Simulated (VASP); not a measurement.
# CsMnCl3 in VASP: notebook, part 2 of 2

VASP 6.6.1.

## (3) Single point, PBE

The input, INCAR:

```
SYSTEM = CsMnCl3
ALGO = Fast
EDIFF = 1E-7
ENCUT = 520
GGA = PE
ISIF = 2
ISMEAR = 0
LASPH = .True.
LCHARG = .False.
LREAL = Auto
LWAVE = .False.
NBANDS = 78
NELM = 100
PREC = Accurate
SIGMA = 0.03
```

The input, KPOINTS:

```
k-points
0
Gamma
  3 2 1
  0 0 0
```

The input, POSCAR:

```
CsMnCl3
1.0
    7.3037070000      0.0000000000      0.0000000000
   -3.6226370000      9.3125670000      0.0000000000
    0.0000000000      0.0000000000     17.2808260000
Cs Cl Mn
3 9 3
Direct
    0.4624400000      0.6365470000      0.1800840000
    0.8096140000      0.3337620000      0.0068110000
    0.0930110000      0.9581530000      0.0881420000
    0.6390430000      0.5405680000      0.3540380000
    0.1221920000      0.5151930000      0.3451660000
    0.9367100000      0.6054450000      0.1730180000
    0.0117980000      0.2584190000      0.1945030000
    0.3251080000      0.3129650000      0.0051930000
    0.5192900000      0.2525590000      0.2021390000
    0.8781040000      0.9084280000      0.2840070000
    0.6132060000      0.9544680000      0.1205560000
    0.3115170000      0.8618710000      0.2822360000
    0.5958140000      0.0231940000      0.2271390000
    0.0189690000      0.7533760000      0.3149490000
    0.7874430000      0.3907620000      0.2856050000
```

Potentials or basis: VASP PAW PBE potentials, release 64 (Cs_sv, Cl, Mn_pv).

The run is started by

```console
cat potpaw_PBE.64/Cs_sv/POTCAR potpaw_PBE.64/Cl/POTCAR potpaw_PBE.64/Mn_pv/POTCAR > POTCAR
mpirun -np 1 vasp_std > vasp.out
```

OUTCAR:

```text
SYSTEM = CsMnCl3
   EDIFF = 1E-7
   ENCUT = 520
   GGA = PE
   ISIF = 2
   ISMEAR = 0
   LASPH = .True.
   LREAL = Auto
   NELM = 100
   PREC = Accurate

 ion  position               nearest neighbor table
   1  0.462  0.637  0.180-
   2  0.810  0.334  0.007-
   3  0.093  0.958  0.088-
   4  0.639  0.541  0.354-  15 2.45  14 2.90
   5  0.122  0.515  0.345-  15 2.53  14 2.79
   6  0.937  0.605  0.173-  15 2.81  14 2.81
   7  0.012  0.258  0.195-  15 2.91
   8  0.325  0.313  0.005-
   9  0.519  0.253  0.202-  15 2.42  13 2.58
  10  0.878  0.908  0.284-  14 2.21  13 2.87
  11  0.613  0.954  0.121-  13 1.99
  12  0.312  0.862  0.282-  14 2.09  13 2.32
  13  0.596  0.023  0.227-  11 1.99  12 2.32   9 2.58  10 2.87
  14  0.019  0.753  0.315-  12 2.09  10 2.21   5 2.79   6 2.81   4 2.90
  15  0.787  0.391  0.286-   9 2.42   4 2.45   5 2.53   6 2.81   7 2.91

  LATTYP: Found a simple monoclinic cell.
 ALAT       =     7.3037070000
 B/A-ratio  =     2.3660349464
 C/A-ratio  =     1.3681226855
 COS(beta)  =    -0.3625404186

  Lattice vectors:

 A1 = (   7.3037070000,   0.0000000000,   0.0000000000)
 A2 = (   0.0000000000,   0.0000000000, -17.2808260000)
 A3 = (  -3.6226370000,   9.3125670000,   0.0000000000)

Analysis of symmetry for initial positions (statically):
=====================================================================
 Subroutine PRICEL returns:
 Original cell was already a primitive cell.

 Routine SETGRP: Setting up the symmetry group for a
 simple monoclinic supercell.

 Subroutine GETGRP returns: Found  1 space group operations
 (whereof  1 operations were pure point group operations)
 out of a pool of  4 trial point group operations.

The static configuration has the point symmetry C_1 .

Analysis of symmetry for dynamics (positions and initial velocities):
=====================================================================
 Subroutine PRICEL returns:
 Original cell was already a primitive cell.

 Routine SETGRP: Setting up the symmetry group for a
 simple monoclinic supercell.

 Subroutine GETGRP returns: Found  1 space group operations
 (whereof  1 operations were pure point group operations)
 out of a pool of  4 trial point group operations.

The dynamic configuration has the point symmetry C_1 .

 Subroutine INISYM returns: Found  1 space group operations
 (whereof  1 operations are pure point group operations),
 and found     1 'primitive' translations

----------------------------------------------------------------------------------------

                                     Primitive cell

  volume of cell :    1175.3772

  direct lattice vectors                    reciprocal lattice vectors
     7.303707000  0.000000000  0.000000000     0.136916774  0.053261337  0.000000000
    -3.622637000  9.312567000  0.000000000     0.000000000  0.107381778  0.000000000
     0.000000000  0.000000000 17.280826000     0.000000000  0.000000000  0.057867604

  length of vectors
     7.303707000  9.992367235 17.280826000     0.146911446  0.107381778  0.057867604

  position of ions in fractional coordinates (direct lattice)
     0.462440000  0.636547000  0.180084000
     0.809614000  0.333762000  0.006811000
     0.093011000  0.958153000  0.088142000
[... 71 lines left out ...]
 SYSTEM =  CsMnCl3
   PREC   = accura    normal or accurate (medium, high low for compatibility)
   ISTART =      0    job   : 0-new  1-cont  2-samecut
   ICHARG =      2    charge: 1-file 2-atom 10-const
   ISPIN  =      1    spin polarized calculation?
   LNONCOLLINEAR =      F non collinear calculations
   LSORBIT =      F    spin-orbit coupling
   LASPH  =      T    aspherical Exc in radial PAW
   ENCUT  =  520.0 eV  38.22 Ry    6.18 a.u.  13.58 18.58 32.13*2*pi/ulx,y,z
   NELM   =    100;   NELMIN=  2; NELMDL= -5     # of ELM steps
   EDIFF  = 0.1E-06   stopping-criterion for ELM
   LREAL  =      T    real-space projection
   EDIFFG = 0.1E-05   stopping-criterion for IOM
   NSW    =      0    number of steps for IOM
   IBRION =     -1    ionic relax: 0-MD 1-quasi-New 2-CG
   NFREE  =      0    steps in history (QN), initial steepest desc. (CG)
   ISIF   =      2    stress and relaxation
   ISYM   =      2    0-nonsym 1-usesym 2-fastsym
   POTIM  = 0.5000    time-step for ionic-motion
   TEBEG  =    0.0;   TEEND  =   0.0 temperature during run
   PSTRESS=    0.0 pullay stress
   NELECT =     129.0000    total number of electrons
   NUPDOWN=      -1.0000    fix difference up-down
   EMIN   =  10.00;   EMAX   =-10.00  energy-range for DOS
   EFERMI =   0.00;   METHOD = LEGACY
   ISMEAR =     0;   SIGMA  =   0.03  broadening in eV -4-tet -1-fermi 0-gaus
   EFERMI_NEDOS =   21; number of points for ismear=-14 and -15
   IALGO  =     68    algorithm
   IMIX   =      4    mixing-type and parameters
     AMIX     =   0.40;   BMIX     =  1.00
     AMIX_MAG =   1.60;   BMIX_MAG =  1.00
  volume/ion in A,a.u.               =      78.36       528.79
  Fermi-wavevector in a.u.,A,eV,Ry     =   0.783813  1.481191  8.358908  0.614362
  Thomas-Fermi vector in A             =   1.887818
   LORBIT       =      0    0 simple, 1 ext, 2 COOP (PROOUT), +10 PAW based schemes
   GGA     = PE    functional components
   LHFCALC =     F    Hartree Fock is set to
   AEXX    =    0.0000 exact exchange contribution
   IVDW    =     0    specifies the selected vdW correction
   LEPSILON=     F    determine dielectric tensor
   LRPA    =     F    only Hartree local field effects (RPA)
 non-spin polarized calculation
 RMM-DIIS sequential band-by-band and
 Gauss-broadening in eV      SIGMA  =   0.03
  energy-cutoff  :      520.00
  volume of cell :     1175.38
 maximum number of plane-waves:     31653
 NGX is ok and might be reduce to    54
   NGX = 27   NGY = 37   NGZ = 65

 number of electron     129.0000014 magnetization

 Free energy of the ion-electron system (eV)
  ---------------------------------------------------
  ext. energy  EPLUGINS =         0.00000000
  ---------------------------------------------------
  free energy    TOTEN  =       -54.77134923 eV

  energy without entropy =      -54.75704595  energy(sigma->0) =      -54.76419759

 E-fermi :  -1.9421     XC(G=0):  -3.8030

 val. band max:       -1.9502416899   @ k =   0.0000   0.0000   0.0000
 cond. band min:      -1.9415410585   @ k =   0.0000   0.5000   0.0000
 fundamental gap:      0.0087006314
 Fermi energy:        -1.9421410237

 k-point     1 :       0.0000    0.0000    0.0000
  band No.  band energies     occupation
      1     -50.0002      2.00000
      2     -49.9124      2.00000
      3     -49.8952      2.00000
      4     -49.8483      2.00000
      5     -49.7778      2.00000
      6     -49.7543      2.00000
[... 305 lines left out ...]
     75       1.5441      0.00000
     76       1.8506      0.00000
 [bands above 76 left out]

------------------------ aborting loop because EDIFF is reached ----------------------------------------

  FORCE on cell =-STRESS in cart. coord.  units (eV):
  Direction    XX          YY          ZZ          XY          YZ          ZX
  --------------------------------------------------------------------------------------
  -------------------------------------------------------------------------------------
  Total      -13.9158726    -11.7013271     -1.1361318     -0.9879058      1.5119894     -0.1797060
  in kB      -18.9689712    -15.9502851     -1.5486813     -1.3466319      2.0610195     -0.2449604
  external PRESSURE =     -12.1559792 kB  Pullay stress =       0.0000000 kB

 VOLUME and BASIS-vectors are now :
 -----------------------------------------------------------------------------
  energy-cutoff  :      520.00
  volume of cell :     1175.38
      direct lattice vectors                 reciprocal lattice vectors
     7.303707000  0.000000000  0.000000000     0.136916774  0.053261337  0.000000000
    -3.622637000  9.312567000  0.000000000     0.000000000  0.107381778  0.000000000
     0.000000000  0.000000000 17.280826000     0.000000000  0.000000000  0.057867604

 POSITION                                       TOTAL-FORCE (eV/Angst)
 -----------------------------------------------------------------------------------
      1.07155      5.92789      3.11200         0.036344     -1.247054      0.182079
      4.70408      3.10818      0.11770         0.048385     -0.046764      0.358411
     -2.79172      8.92286      1.52317         0.056959      0.478208      0.216506
      2.70910      5.03408      6.11807         1.507577     -0.342675     -0.659803
     -0.97390      4.79777      5.96475        -1.773544      0.145343     -0.271076
      4.64815      5.63825      2.98989        -0.235835     -0.182250      0.882673
     -0.84999      2.40654      3.36117        -1.201890     -0.115179      0.540474
      1.24073      2.91451      0.08974        -0.006504     -0.098615     -0.105043
      2.87781      2.35197      3.49313         1.270926     -0.573242      1.087496
      3.12251      8.45980      4.90788        -0.344253      0.238999      0.148578
      1.02099      8.88855      2.08331         0.430873     -0.695583     -3.808789
     -0.84702      8.02623      4.87727         1.374809      1.434299      0.016665
      4.26763      0.21600      3.92515        -1.362524      1.806661      3.662531
     -2.59066      7.01586      5.44258        -0.531335     -1.991664     -1.127118
      4.33566      3.63900      4.93549         0.730010      1.189516     -1.123583
 -----------------------------------------------------------------------------------
    total drift:                               -0.004354     -0.000774      0.000918

  FREE ENERGIE OF THE ION-ELECTRON SYSTEM (eV)
  ---------------------------------------------------
  free  energy   TOTEN  =       -54.7713492261 eV

  energy  without entropy=      -54.7570459530  energy(sigma->0) =      -54.76419759
```

Run time: 24 min. Hardware: 1 thread of Intel Xeon 6975P-C (Granite Rapids), shared host; peak memory 1.3 GiB.

Results:

```yaml
Free_energy: -54.7713 eV
Largest_force: 4.305 eV/Å
Band_gap_on_the_k_mesh: none (metal or under the smearing width)
```

Forces in eV/Å, atoms in the order of the input:
```
Cs   0.036 -1.247  0.182
Cs   0.048 -0.047  0.358
Cs   0.057  0.478  0.217
Cl   1.508 -0.343 -0.660
Cl  -1.774  0.145 -0.271
Cl  -0.236 -0.182  0.883
Cl  -1.202 -0.115  0.540
Cl  -0.007 -0.099 -0.105
Cl   1.271 -0.573  1.087
Cl  -0.344  0.239  0.149
Cl   0.431 -0.696 -3.809
Cl   1.375  1.434  0.017
Mn  -1.363  1.807  3.663
Mn  -0.531 -1.992 -1.127
Mn   0.730  1.190 -1.124
```

Caveat: an odd number of electrons without spin polarisation forces a metal; a magnetic or distorted state may lie lower; the run has no spin polarisation; semilocal functionals often make such compounds metallic where correlation or magnetic order opens a gap, which also shifts bond lengths. Spin-orbit coupling is left out, which matters for the levels of Cs.
